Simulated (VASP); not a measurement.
Ni: single point with LDA

The system is Ni.

```
Ni
1.0
     2.31754    0.00000    0.00000
     0.00000    2.31754    0.00000
     0.00000    0.00000    2.31754
Ni
1
Direct
  0.00000 0.00000 0.00000
```

This isn't the form of Ni at room conditions, which is fcc.

| Item | Value |
| --- | --- |
| Program | VASP 6.6.1 |
| Task | single point |
| Functional | LDA |
| Potentials or basis | VASP PAW LDA potentials, release 64 (Ni) |
| Cutoff | 520 eV |
| k mesh | 16 × 16 × 16 |
| Occupations | fermi-dirac, width 0.1 eV |
| Spin | no spin polarisation |

```yaml
Pressure: -11.6 GPa
Band_gap_on_the_k_mesh: none (metal or under the smearing width)
```

Levels at points of the mesh, in eV from the Fermi level:
```
           k point  band 3  band 4  band 5  band 6  band 7  band 8
(0.00, 0.00, 0.00)   -3.39    0.06    0.06    0.06   19.60   19.60
(0.50, 0.00, 0.00)   -1.02   -1.02   -0.94    0.15    3.89   24.73
(0.50, 0.50, 0.00)   -0.80   -0.80    0.74    5.29    5.29   11.49
(0.50, 0.50, 0.50)   -2.98    0.80    0.80   11.86   11.86   11.86
```

It took 32 s on 1 thread of Intel(R) Xeon(R) Platinum 8175M CPU @ 2.50GHz (Skylake/Cascade Lake), with other jobs on the host, peak memory 0.13 GiB.

Caveat: the run has no spin polarisation. Spin polarisation is off, so any magnetic state and its effect on volume and gap are missing.
